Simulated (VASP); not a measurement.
OSZICAR of a VASP run on HfS₂ (1T layered):

**OSZICAR**
```
       N       E                     dE             d eps       ncg     rms          rms(c)
DAV:   1     0.950419149797E+02    0.95042E+02   -0.10985E+04   888   0.127E+03
DAV:   2    -0.184257176939E+02   -0.11347E+03   -0.11038E+03  1121   0.247E+02
DAV:   3    -0.249073958734E+02   -0.64817E+01   -0.62653E+01  1127   0.540E+01
DAV:   4    -0.250059296268E+02   -0.98534E-01   -0.98491E-01  1156   0.748E+00
DAV:   5    -0.250086091294E+02   -0.26795E-02   -0.26792E-02  1141   0.114E+00    0.447E+01
DAV:   6    -0.230404624658E+02    0.19681E+01   -0.67635E+00  1029   0.127E+01    0.349E+01
DAV:   7    -0.229816944136E+02    0.58768E-01   -0.16737E+00  1159   0.818E+00    0.426E+00
DAV:   8    -0.229356631131E+02    0.46031E-01   -0.25585E-01  1008   0.308E+00    0.162E+00
DAV:   9    -0.229329475507E+02    0.27156E-02   -0.24661E-02  1170   0.107E+00    0.777E-01
DAV:  10    -0.229330882419E+02   -0.14069E-03   -0.31592E-03  1169   0.327E-01    0.259E-01
DAV:  11    -0.229331894172E+02   -0.10118E-03   -0.30298E-04  1109   0.117E-01    0.245E-01
DAV:  12    -0.229331958834E+02   -0.64662E-05   -0.55679E-05  1233   0.466E-02    0.530E-02
DAV:  13    -0.229332038862E+02   -0.80028E-05   -0.11266E-05  1029   0.248E-02    0.222E-02
DAV:  14    -0.229332050253E+02   -0.11391E-05   -0.20461E-06  1232   0.124E-02    0.581E-03
DAV:  15    -0.229332051880E+02   -0.16277E-06   -0.26582E-07  1006   0.420E-03    0.348E-03
DAV:  16    -0.229332052359E+02   -0.47807E-07   -0.50190E-08   938   0.175E-03
   1 F= -.22933205E+02 E0= -.22933205E+02  d E =-.229332E+02
       N       E                     dE             d eps       ncg     rms          rms(c)
DAV:   1    -0.229425679213E+02   -0.93627E-02   -0.78233E-01   854   0.498E+00    0.108E+00
DAV:   2    -0.229431516047E+02   -0.58368E-03   -0.38650E-02   896   0.128E+00    0.609E-01
DAV:   3    -0.229426919640E+02    0.45964E-03   -0.16654E-03  1169   0.268E-01    0.239E-01
DAV:   4    -0.229425750504E+02    0.11691E-03   -0.44780E-04  1078   0.118E-01    0.938E-02
DAV:   5    -0.229425663913E+02    0.86591E-05   -0.48474E-05  1141   0.439E-02    0.309E-02
DAV:   6    -0.229425663496E+02    0.41676E-07   -0.12133E-05  1099   0.232E-02    0.156E-02
DAV:   7    -0.229425668605E+02   -0.51083E-06   -0.17027E-06  1085   0.866E-03    0.901E-03
DAV:   8    -0.229425670030E+02   -0.14255E-06   -0.41158E-07   977   0.438E-03    0.174E-03
DAV:   9    -0.229425670757E+02   -0.72656E-07   -0.31877E-07   938   0.408E-03
   2 F= -.22942567E+02 E0= -.22942567E+02  d E =-.936184E-02
       N       E                     dE             d eps       ncg     rms          rms(c)
DAV:   1    -0.229475335902E+02   -0.49666E-02   -0.13915E+00   840   0.665E+00    0.147E+00
DAV:   2    -0.229486408916E+02   -0.11073E-02   -0.69054E-02   868   0.172E+00    0.843E-01
DAV:   3    -0.229478164187E+02    0.82447E-03   -0.29624E-03  1156   0.361E-01    0.333E-01
DAV:   4    -0.229475864878E+02    0.22993E-03   -0.81859E-04  1064   0.159E-01    0.130E-01
DAV:   5    -0.229475690337E+02    0.17454E-04   -0.93183E-05  1141   0.607E-02    0.428E-02
DAV:   6    -0.229475682795E+02    0.75425E-06   -0.21496E-05  1078   0.309E-02    0.206E-02
DAV:   7    -0.229475691691E+02   -0.88959E-06   -0.31774E-06  1092   0.120E-02    0.121E-02
DAV:   8    -0.229475694496E+02   -0.28055E-06   -0.86221E-07   987   0.654E-03    0.156E-03
DAV:   9    -0.229475695388E+02   -0.89142E-07   -0.49362E-07   952   0.492E-03
   3 F= -.22947570E+02 E0= -.22947570E+02  d E =-.143643E-01
       N       E                     dE             d eps       ncg     rms          rms(c)
DAV:   1    -0.229596427222E+02   -0.12073E-01   -0.50899E-01   840   0.490E+00    0.801E-01
DAV:   2    -0.229520452945E+02    0.75974E-02   -0.25750E-02  1078   0.108E+00    0.349E-01
DAV:   3    -0.229506166011E+02    0.14287E-02   -0.34737E-03  1114   0.322E-01    0.171E-01
DAV:   4    -0.229502765932E+02    0.34001E-03   -0.53857E-04  1124   0.138E-01    0.985E-02
DAV:   5    -0.229501552282E+02    0.12137E-03   -0.27222E-04  1057   0.922E-02    0.387E-02
DAV:   6    -0.229501596130E+02   -0.43849E-05   -0.24895E-05  1080   0.371E-02    0.192E-02
DAV:   7    -0.229501626902E+02   -0.30772E-05   -0.81104E-06  1009   0.191E-02    0.855E-03
DAV:   8    -0.229501636446E+02   -0.95441E-06   -0.17863E-06   959   0.106E-02    0.355E-03
DAV:   9    -0.229501637993E+02   -0.15470E-06   -0.32955E-07   984   0.506E-03    0.182E-03
DAV:  10    -0.229501638043E+02   -0.49622E-08   -0.19005E-08   560   0.976E-04
   4 F= -.22950164E+02 E0= -.22950164E+02  d E =-.259427E-02
       N       E                     dE             d eps       ncg     rms          rms(c)
DAV:   1    -0.229551146543E+02   -0.49509E-02   -0.23778E-01   840   0.335E+00    0.545E-01
DAV:   2    -0.229515559399E+02    0.35587E-02   -0.12048E-02  1085   0.743E-01    0.237E-01
DAV:   3    -0.229508915935E+02    0.66435E-03   -0.16052E-03  1114   0.222E-01    0.116E-01
DAV:   4    -0.229507294240E+02    0.16217E-03   -0.25720E-04  1131   0.958E-02    0.676E-02
DAV:   5    -0.229506713446E+02    0.58079E-04   -0.12323E-04  1057   0.621E-02    0.269E-02
DAV:   6    -0.229506720934E+02   -0.74878E-06   -0.12164E-05  1101   0.258E-02    0.131E-02
DAV:   7    -0.229506731497E+02   -0.10562E-05   -0.36314E-06  1009   0.130E-02    0.593E-03
DAV:   8    -0.229506735336E+02   -0.38398E-06   -0.87808E-07   910   0.745E-03    0.252E-03
DAV:   9    -0.229506735698E+02   -0.36188E-07   -0.13544E-07   816   0.330E-03
   5 F= -.22950674E+02 E0= -.22950674E+02  d E =-.310403E-02
       N       E                     dE             d eps       ncg     rms          rms(c)
DAV:   1    -0.229506836904E+02   -0.10157E-04   -0.57148E-04   840   0.164E-01    0.267E-02
DAV:   2    -0.229506751556E+02    0.85349E-05   -0.28851E-05  1092   0.365E-02    0.114E-02
DAV:   3    -0.229506734509E+02    0.17047E-05   -0.39531E-06  1121   0.109E-02    0.573E-03
DAV:   4    -0.229506729919E+02    0.45902E-06   -0.60049E-07  1078   0.460E-03    0.336E-03
DAV:   5    -0.229506728282E+02    0.16367E-06   -0.30399E-07   942   0.310E-03    0.126E-03
DAV:   6    -0.229506728465E+02   -0.18318E-07   -0.28557E-08   504   0.134E-03
   6 F= -.22950673E+02 E0= -.22950673E+02  d E =-.310331E-02
       N       E                     dE             d eps       ncg     rms          rms(c)
DAV:   1    -0.229506911396E+02   -0.18311E-04   -0.29757E-03   840   0.307E-01    0.683E-02
DAV:   2    -0.229506931284E+02   -0.19888E-05   -0.14534E-04   882   0.793E-02    0.392E-02
DAV:   3    -0.229506916360E+02    0.14924E-05   -0.71438E-06  1127   0.173E-02    0.139E-02
DAV:   4    -0.229506915056E+02    0.13044E-06   -0.15522E-06  1078   0.706E-03    0.558E-03
DAV:   5    -0.229506915476E+02   -0.42015E-07   -0.18674E-07   812   0.274E-03
   7 F= -.22950692E+02 E0= -.22950692E+02  d E =-.187011E-04
```

Q: Which electronic solver shows in the log?

A: It is blocked Davidson (ALGO = Normal, or the opening steps of other solvers). The INCAR had ALGO = Normal.

Q: Can the final energy be trusted as converged?

A: Self-consistency was reached. It stopped with EDIFF = 1E-7, NELM = 100, NSW = 30 and EDIFFG = -0.01 after 7 ionic steps (PW91 GGA, plane waves, VASP's PBE PAW potentials (set 64)). Without a dispersion term in the relaxation, distances and binding between the weakly bound layers, chains or molecules are unreliable, and so is what depends on them.

The compound is HfS2 in the 1T layered structure. This cell is one point of a volume scan, at 1.03 of the reference volume. Symmetry was kept, so distortions that lower it aren't found.
